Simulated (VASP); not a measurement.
OSZICAR of a VASP run on As (a7):

File OSZICAR:
```
       N       E                     dE             d eps       ncg     rms          rms(c)
DAV:   1     0.297884516509E+02    0.29788E+02   -0.40907E+03  5076   0.859E+02
DAV:   2    -0.812294755714E+01   -0.37911E+02   -0.36940E+02  7853   0.119E+02
DAV:   3    -0.933305990439E+01   -0.12101E+01   -0.12073E+01  6008   0.259E+01
DAV:   4    -0.933901348428E+01   -0.59536E-02   -0.59505E-02  6198   0.197E+00
DAV:   5    -0.933902988049E+01   -0.16396E-04   -0.16396E-04  5749   0.963E-02    0.294E+00
DAV:   6    -0.933303220685E+01    0.59977E-02   -0.45515E-03  5649   0.559E-01    0.176E+00
DAV:   7    -0.933003198675E+01    0.30002E-02   -0.10096E-02  5315   0.857E-01    0.923E-02
DAV:   8    -0.933014980666E+01   -0.11782E-03   -0.48618E-04  5255   0.162E-01    0.345E-02
DAV:   9    -0.933019892990E+01   -0.49123E-04   -0.75072E-05  5643   0.691E-02    0.102E-02
DAV:  10    -0.933019869690E+01    0.23299E-06   -0.76749E-06  5940   0.182E-02    0.324E-03
DAV:  11    -0.933019864746E+01    0.49448E-07   -0.98194E-07  5218   0.778E-03
   1 F= -.93301986E+01 E0= -.93302154E+01  d E =-.933020E+01
       N       E                     dE             d eps       ncg     rms          rms(c)
DAV:   1    -0.933150368589E+01   -0.13050E-02   -0.51043E-02  5305   0.142E+00    0.589E-02
DAV:   2    -0.933159577832E+01   -0.92092E-04   -0.14373E-03  6097   0.282E-01    0.156E-02
DAV:   3    -0.933159362716E+01    0.21512E-05   -0.18388E-05  5942   0.305E-02    0.819E-03
DAV:   4    -0.933159461799E+01   -0.99083E-06   -0.36735E-06  6262   0.121E-02    0.252E-03
DAV:   5    -0.933159499143E+01   -0.37344E-06   -0.18605E-07  4780   0.351E-03    0.790E-04
DAV:   6    -0.933159505781E+01   -0.66376E-07   -0.14495E-08  2609   0.961E-04
   2 F= -.93315951E+01 E0= -.93316166E+01  d E =-.139641E-02
       N       E                     dE             d eps       ncg     rms          rms(c)
DAV:   1    -0.933173271608E+01   -0.13772E-03   -0.10089E-02  5282   0.630E-01    0.262E-02
DAV:   2    -0.933175155495E+01   -0.18839E-04   -0.28432E-04  6108   0.125E-01    0.694E-03
DAV:   3    -0.933175157770E+01   -0.22751E-07   -0.36196E-06  5957   0.135E-02    0.368E-03
DAV:   4    -0.933175217446E+01   -0.59676E-06   -0.73334E-07  6190   0.542E-03    0.113E-03
DAV:   5    -0.933175232614E+01   -0.15167E-06   -0.35844E-08  2666   0.157E-03    0.344E-04
DAV:   6    -0.933175235453E+01   -0.28388E-07   -0.41444E-09  2565   0.561E-04
   3 F= -.93317524E+01 E0= -.93317763E+01  d E =-.155371E-02
       N       E                     dE             d eps       ncg     rms          rms(c)
DAV:   1    -0.933175232461E+01    0.15299E-08   -0.42655E-05  5297   0.410E-02    0.170E-03
DAV:   2    -0.933175247492E+01   -0.15031E-06   -0.11990E-06  6094   0.814E-03    0.450E-04
DAV:   3    -0.933175252316E+01   -0.48237E-07   -0.14102E-08  2762   0.878E-04
   4 F= -.93317525E+01 E0= -.93317767E+01  d E =-.155388E-02
       N       E                     dE             d eps       ncg     rms          rms(c)
DAV:   1    -0.933180322439E+01   -0.50749E-04   -0.22523E-03  5228   0.289E-01    0.950E-03
DAV:   2    -0.933180847584E+01   -0.52515E-05   -0.59404E-05  5568   0.576E-02    0.342E-03
DAV:   3    -0.933180840081E+01    0.75034E-07   -0.30804E-07  6169   0.484E-03
   5 F= -.93318084E+01 E0= -.93318289E+01  d E =-.558777E-04
       N       E                     dE             d eps       ncg     rms          rms(c)
DAV:   1    -0.933182109438E+01   -0.12619E-04   -0.19687E-03  5239   0.271E-01    0.898E-03
DAV:   2    -0.933182565166E+01   -0.45573E-05   -0.51857E-05  5569   0.538E-02    0.330E-03
DAV:   3    -0.933182558437E+01    0.67285E-07   -0.27479E-07  6162   0.458E-03
   6 F= -.93318256E+01 E0= -.93318427E+01  d E =-.730612E-04
```

Task: Which electronic solver shows in the log?

Result: It is blocked Davidson (ALGO = Normal, or the opening steps of other solvers). The INCAR had ALGO = Normal.

Task: Can the final energy be trusted as converged?

Result: The run converged. It stopped with EDIFF = 1E-7, NELM = 100, NSW = 30 and EDIFFG = -0.01 after 6 ionic steps (PBE GGA, plane waves, VASP's PBE PAW potentials (set 64)).

The compound is As in the a7 structure. This cell was strained or had an atom moved on purpose. Symmetry was kept, so distortions that lower it aren't found.
